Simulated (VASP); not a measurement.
Computed with LDA (Ceperley-Alder, Perdew-Zunger), VASP's LDA PAW potentials (set 64) (plane waves; VASP).

VASP ran on this input.

**POSCAR**
```
HgS
1.0
  0.0000000000   2.9823300000   2.9823300000
  2.9823300000   0.0000000000   2.9823300000
  2.9823300000   2.9823300000   0.0000000000
Hg S
1 1
Direct
  0.0000000000   0.0000000000   0.0000000000
  0.2500000000   0.2500000000   0.2500000000
```

**INCAR**
```
LWAVE = .FALSE.
ENCUT = 300   # plane-wave cut-off (eV)
LCHARG = .FALSE.
EDIFF = 1E-6   # SCF stop (eV)
SIGMA = 0.02
LREAL = .FALSE.   # projection in real space or not
LASPH = .TRUE.   # aspherical one-centre terms
LMAXMIX = 6
ALGO = Normal
PREC = Accurate
ISMEAR = -1   # Fermi-Dirac
ISIF = 2   # forces and stress, cell fixed
NELM = 100   # most electronic steps
SYSTEM = HgS
```

File KPOINTS:
```
Automatic mesh
0
Gamma
7 7 7
0 0 0
```

POTCAR, in this order: Hg S (LDA.64 set). Program: vasp_std.

The resulting files:

OUTCAR:
```
 ion  position               nearest neighbor table
   1  0.000  0.000  0.000-   2 2.58   2 2.58   2 2.58   2 2.58
   2  0.250  0.250  0.250-   1 2.58   1 2.58   1 2.58   1 2.58
  LATTYP: Found a face centered cubic cell.
 ALAT       =     5.9646600000
 Subroutine PRICEL returns:
 Original cell was already a primitive cell.
 Subroutine GETGRP returns: Found 24 space group operations
The static configuration has the point symmetry T_d .
The dynamic configuration has the point symmetry T_d .
 Subroutine INISYM returns: Found 24 space group operations
 Subroutine IBZKPT returns following result:
 Found     20 irreducible k-points:

 Following reciprocal coordinates:
            Coordinates               Weight
  0.000000  0.000000  0.000000      1.000000
  0.142857  0.000000  0.000000      8.000000
  0.285714  0.000000  0.000000      8.000000
  0.428571  0.000000  0.000000      8.000000
  0.142857  0.142857  0.000000      6.000000
  0.285714  0.142857  0.000000     24.000000
  0.428571  0.142857  0.000000     24.000000
 -0.428571  0.142857  0.000000     24.000000
 -0.285714  0.142857  0.000000     24.000000
...
```

File OSZICAR:
```
       N       E                     dE             d eps       ncg     rms          rms(c)
DAV:   1     0.760170211209E+02    0.76017E+02   -0.64688E+03   544   0.793E+02
DAV:   2    -0.346611830304E+01   -0.79483E+02   -0.76198E+02   615   0.235E+02
DAV:   3    -0.632875733852E+01   -0.28626E+01   -0.28547E+01   585   0.458E+01
DAV:   4    -0.634925106029E+01   -0.20494E-01   -0.20492E-01   615   0.392E+00
DAV:   5    -0.634952493844E+01   -0.27388E-03   -0.27388E-03   575   0.437E-01    0.971E+00
DAV:   6    -0.594820491194E+01    0.40132E+00   -0.85296E-01   775   0.143E+01    0.745E+00
DAV:   7    -0.593249481037E+01    0.15710E-01   -0.13856E-01   535   0.312E+00    0.337E+00
DAV:   8    -0.592704431604E+01    0.54505E-02   -0.17625E-02   575   0.185E+00    0.238E-01
DAV:   9    -0.592665372943E+01    0.39059E-03   -0.22849E-03   590   0.785E-01    0.703E-02
DAV:  10    -0.592663793427E+01    0.15795E-04   -0.17481E-04   560   0.148E-01    0.624E-02
DAV:  11    -0.592663876850E+01   -0.83423E-06   -0.92474E-06   620   0.242E-02
   1 F= -.59266388E+01 E0= -.59265268E+01  d E =-.223969E-03
```

### OUTCAR
```
------------------------ aborting loop because EDIFF is reached ----------------------------------------
  FORCE on cell =-STRESS in cart. coord.  units (eV):
  Direction    XX          YY          ZZ          XY          YZ          ZX
  --------------------------------------------------------------------------------------
  Total       -1.3935959     -1.3935959     -1.3935959      0.0000000     -0.0000000     -0.0000000
  in kB      -42.0872312    -42.0872312    -42.0872312      0.0000000     -0.0000000     -0.0000000
  external PRESSURE =     -42.0872312 kB  Pullay stress =       0.0000000 kB
  volume of cell :       53.05
      direct lattice vectors                 reciprocal lattice vectors
     0.000000000  2.982330000  2.982330000    -0.167654150  0.167654150  0.167654150
     2.982330000  0.000000000  2.982330000     0.167654150 -0.167654150  0.167654150
     2.982330000  2.982330000  0.000000000     0.167654150  0.167654150 -0.167654150
  FREE ENERGIE OF THE ION-ELECTRON SYSTEM (eV)
  ---------------------------------------------------
  free  energy   TOTEN  =        -5.9266387685 eV

  energy  without entropy=       -5.9264147993  energy(sigma->0) =       -5.92652678
```
(Selected blocks of OUTCAR.)

The structure is a typed HgS crystal (F-43m). The cell was not relaxed at this level.
